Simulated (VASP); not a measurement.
Output of a VASP run:

### OSZICAR
```
       N       E                     dE             d eps       ncg     rms          rms(c)
DAV:   1     0.304941150605E+03    0.30494E+03   -0.20454E+04  2276   0.129E+03
DAV:   2    -0.299242492487E+02   -0.33487E+03   -0.32787E+03  2568   0.325E+02
DAV:   3    -0.489756401745E+02   -0.19051E+02   -0.18804E+02  2509   0.709E+01
DAV:   4    -0.494272941490E+02   -0.45165E+00   -0.44914E+00  2472   0.106E+01
DAV:   5    -0.494387626490E+02   -0.11468E-01   -0.11488E-01  2652   0.145E+00    0.231E+01
DAV:   6    -0.476692387116E+02    0.17695E+01   -0.10447E+01  2427   0.156E+01    0.109E+01
DAV:   7    -0.474590085340E+02    0.21023E+00   -0.37716E+00  2360   0.746E+00    0.420E+00
DAV:   8    -0.473390932725E+02    0.11992E+00   -0.61840E-01  2589   0.407E+00    0.752E-01
DAV:   9    -0.473395767500E+02   -0.48348E-03   -0.53180E-02  2713   0.996E-01    0.341E-01
DAV:  10    -0.473377579527E+02    0.18188E-02   -0.37162E-02  2556   0.811E-01    0.201E-01
DAV:  11    -0.473373689616E+02    0.38899E-03   -0.42754E-03  2543   0.296E-01    0.607E-02
DAV:  12    -0.473374845965E+02   -0.11563E-03   -0.64906E-04  2578   0.109E-01    0.348E-02
DAV:  13    -0.473375392937E+02   -0.54697E-04   -0.21376E-04  2592   0.270E-02    0.519E-02
DAV:  14    -0.473375291619E+02    0.10132E-04   -0.26637E-06  2362   0.796E-03    0.518E-02
DAV:  15    -0.473375448918E+02   -0.15730E-04   -0.14314E-06  2773   0.484E-03    0.550E-02
DAV:  16    -0.473373827340E+02    0.16216E-03   -0.12664E-03  2645   0.681E-02    0.315E-02
DAV:  17    -0.473373886772E+02   -0.59432E-05   -0.11506E-05  2300   0.175E-02    0.289E-02
DAV:  18    -0.473373979381E+02   -0.92609E-05   -0.22918E-06  2637   0.623E-03    0.241E-02
DAV:  19    -0.473374402426E+02   -0.42305E-04   -0.29935E-05  2725   0.222E-02    0.951E-03
DAV:  20    -0.473374466600E+02   -0.64174E-05   -0.17047E-06  2517   0.618E-03    0.823E-03
DAV:  21    -0.473374691490E+02   -0.22489E-04   -0.50889E-06  2698   0.859E-03    0.383E-03
DAV:  22    -0.473374668061E+02    0.23429E-05   -0.20497E-07  1538   0.274E-03    0.303E-03
DAV:  23    -0.473374709821E+02   -0.41760E-05   -0.10236E-07  1377   0.166E-03    0.193E-03
DAV:  24    -0.473374760913E+02   -0.51093E-05   -0.40407E-07  2010   0.223E-03    0.134E-03
DAV:  25    -0.473374769865E+02   -0.89514E-06   -0.21523E-08  1359   0.953E-04    0.615E-04
DAV:  26    -0.473374775668E+02   -0.58035E-06   -0.13948E-08  1353   0.650E-04    0.480E-04
DAV:  27    -0.473374775148E+02    0.52019E-07   -0.30164E-09  1350   0.317E-04
   1 F= -.47337478E+02 E0= -.47337478E+02  d E =0.000000E+00
```

OUTCAR:
```
------------------------ aborting loop because EDIFF is reached ----------------------------------------
  FORCE on cell =-STRESS in cart. coord.  units (eV):
  Direction    XX          YY          ZZ          XY          YZ          ZX
  --------------------------------------------------------------------------------------
  Total       -0.0511762     -0.0511762      0.4251741      0.0000000     -0.0000000      0.0000000
  in kB       -0.6740102     -0.6740102      5.5997084      0.0000000     -0.0000000      0.0000000
  external PRESSURE =       1.4172293 kB  Pullay stress =       0.0000000 kB
  volume of cell :      121.65
      direct lattice vectors                 reciprocal lattice vectors
     3.399293021  0.000000000  0.000000000     0.294178817  0.169844227  0.000000000
    -1.699646510  2.943873980  0.000000000     0.000000000  0.339688454  0.000000000
     0.000000000  0.000000000 12.156375994     0.000000000  0.000000000  0.082261358
  FREE ENERGIE OF THE ION-ELECTRON SYSTEM (eV)
  ---------------------------------------------------
  free  energy   TOTEN  =       -47.3374775148 eV

  energy  without entropy=      -47.3374775148  energy(sigma->0) =      -47.33747751

 total charge

# of ion       s       p       d       tot
------------------------------------------
    1        0.293   6.187   2.387   8.867
    2        0.293   6.187   2.387   8.867
    3        1.474   2.376   0.061   3.912
    4        1.474   2.376   0.061   3.912
    5        1.474   2.376   0.061   3.912
    6        1.474   2.376   0.061   3.912
--------------------------------------------------
tot          6.482  21.880   5.019  33.381

 Electric field gradients after diagonalization (V/A^2)
 (convention: |V_zz| > |V_xx| > |V_yy|)
----------------------------------------------------------------------
 ion       V_xx      V_yy      V_zz     asymmetry (V_yy - V_xx)/ V_zz
----------------------------------------------------------------------
   1      81.851    81.849  -163.700       0.000
   2      81.851    81.849  -163.700       0.000
   3      18.773    18.771   -37.544       0.000
   4      18.773    18.771   -37.544       0.000
   5      18.773    18.771   -37.544       0.000
   6      18.773    18.771   -37.544       0.000
```
(Selected blocks of OUTCAR.)

**POSCAR**
```
TaSe2
1
    3.3992930208     0.0000000000     0.0000000000
   -1.6996465104     2.9438739796    -0.0000000000
    0.0000000000     0.0000000000    12.1563759941
Ta Se
2 4
Direct
  0.0000000000   0.0000000000   0.2500000000
  0.0000000000   1.0000000000   0.7500000000
  0.3333330000   0.6666670000   0.1134674976
  0.6666670000   0.3333330000   0.6134674976
  0.3333330000   0.6666670000   0.3865325024
  0.6666670000   0.3333330000   0.8865325024
```

### Question
Reconstruct the remaining input files.

### Answer
This is not unique; one that fits is the input of the run itself, LDA (Ceperley-Alder, Perdew-Zunger), plane waves, VASP's LDA PAW potentials (set 64).

**KPOINTS**
```
Automatic
0
gamma
 12 12 3
```

### INCAR
```
ALGO = Normal
EDIFF = 1E-7
ENCUT = 400
ISIF = 2
ISMEAR = -5
LASPH = T
LCHARG = T
LEFG = T
LMAXMIX = 6
LORBIT = 11
LREAL = F
LWAVE = F
NEDOS = 601
NELM = 100
PREC = Accurate
SYSTEM = TaSe2
```

POTCAR, in this order: Ta_pv Se (LDA.64 set). Program: vasp_std.

For a metal the tetrahedron method with Blöchl corrections gives inexact stress and forces.

The structure comes from a measured TaSe2 entry (P6_3/mmc) of the Crystallography Open Database, whose conditions weren't checked. It was relaxed first, which changed the volume by -6 %.
